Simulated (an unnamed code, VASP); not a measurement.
**ZnB: VASP beside the unnamed code**

```xyz
2
Lattice="2.8093 0.0000 0.0000 0.0000 2.8093 0.0000 0.0000 0.0000 3.2814" Properties=species:S:1:pos:R:3 pbc="T T T"
Zn    1.4047    1.4047    1.6407
B     0.0000    0.0000    0.0000
```

Change from the starting cell: species swapped into the ZrIr type (P4/mmm, No. 123).

Alike in both runs: task relaxation of cell and atoms; functional PBE; k mesh 6 × 6 × 6; occupations gaussian, width 0.1 eV; no spin polarisation.

```csv
,VASP,unnamed code
version,VASP 6.6.1,unnamed code
potentials or method,"VASP PAW PBE potentials, release 64 (Zn, B)","scalar-relativistic, plane waves, PAW"
plane-wave cutoff (eV),600,420
valence electrons in the cell,15,15
```

The unnamed code gave:

| Property | Result |
| --- | --- |
| gap on the k mesh at the Fermi level, each at its own relaxed structure (eV) | none |
| relaxed volume (Å³/atom) | 10.59 |
| relaxed cell length with the largest relative difference (Å) | 2.517 |
| energy change over the relaxation (meV/atom) | -179 |

**Question.** Estimate VASP's values.

**Answer.** gap on the k mesh at the Fermi level, each at its own relaxed structure (eV): none; relaxed volume (Å³/atom): 10.64; relaxed cell length with the largest relative difference (Å): 2.521; energy change over the relaxation (meV/atom): -176.

A gap of «none» marks a metal or a gap that the smearing closes.

Caveats: the k mesh is coarse (spacing up to 0.37 Å⁻¹), so the values aren't converged; the volume moved by over 15 % (VASP).

Time and hardware:

- unnamed code: 6.7 s of wall time on 1 thread of an Intel Xeon Platinum 8488C (Sapphire Rapids), started by `dft run input.yaml --threads 1 --pin off --max-ram 2048MiB --backend cpu --events-out ev --progress --plain --runs-dir out`.

Each time is that of a single run on a host shared with other jobs, which can slow it. The unnamed code's time covers its whole relaxation, of 7 steps. The unnamed code was a development build. These times show the scale of the cost.
